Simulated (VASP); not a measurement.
Level of theory: PBE GGA, VASP's PBE PAW potentials (set 64) (plane waves; VASP 6.6.1).

A VASP calculation is set up with these files.

POSCAR:
```
MgF2
1.0
  4.7327280000   0.0000000000   0.0000000000
  0.0000000000   4.7327280000   0.0000000000
  0.0000000000   0.0000000000   3.1244200000
Mg F
2 4
Cartesian
  0.0236447091   0.0480987147  -0.0609761807
  2.3240108171   2.3304946545   1.5491811686
  1.3744410039   1.3707021488   0.0548929350
  3.8195244688   0.9698779490   1.5550332073
  0.9828314256   3.7781982879   1.5699804325
  3.3073723082   3.3344482451   0.0185184373
```

File KPOINTS:
```
Automatic mesh
0
Gamma
4 4 6
0 0 0
```

### INCAR
```
GGA = PE   # PBE
SYSTEM = MgF2
LWAVE = .FALSE.
PREC = Accurate
NELM = 100   # most electronic steps
LREAL = .FALSE.   # projection in real space or not
SIGMA = 0.02   # width (eV)
ISMEAR = -1   # Fermi-Dirac
LCHARG = .FALSE.
LASPH = .TRUE.   # aspherical one-centre terms
ENCUT = 400   # plane-wave cut-off (eV)
ISIF = 2   # forces and stress, cell fixed
ALGO = Normal
EDIFF = 1E-6   # SCF stop (eV)
```

POTCAR, in this order: Mg F (PBE.64 set). Program: vasp_std.

At this cut-off the stress carries a Pulay error, which pulls relaxed volumes low.

Q: Estimate the energy per atom (σ→0), pressure, largest force, band gap (on the k-mesh).

A: 
```json
{
  "energy per atom (σ→0)": "-5.247 eV/atom",
  "band gap (on the k-mesh)": "6.48 eV",
  "pressure": "-12.75 GPa",
  "largest_force": "1.152 eV/Å"
}
```

OSZICAR:
```
...
DAV:   7    -0.314642105812E+02   -0.30793E-02   -0.12874E-01  2228   0.261E+00    0.200E+00
DAV:   8    -0.314832283314E+02   -0.19018E-01   -0.59355E-02  2380   0.271E+00    0.169E-01
DAV:   9    -0.314840308761E+02   -0.80254E-03   -0.25309E-03  2412   0.421E-01    0.811E-02
DAV:  10    -0.314844889215E+02   -0.45805E-03   -0.50230E-04  2372   0.187E-01    0.453E-02
DAV:  11    -0.314844612888E+02    0.27633E-04   -0.22598E-04  2416   0.120E-01    0.599E-03
DAV:  12    -0.314844623159E+02   -0.10270E-05   -0.61719E-06  2348   0.214E-02    0.257E-03
DAV:  13    -0.314844625321E+02   -0.21624E-06   -0.78372E-07  1544   0.130E-02
   1 F= -.31484463E+02 E0= -.31484463E+02  d E =-.419617E-12
```

The structure is a typed MgF2 crystal (P4_2/mnm). The cell was not relaxed at this level, atoms are displaced from their ideal sites.
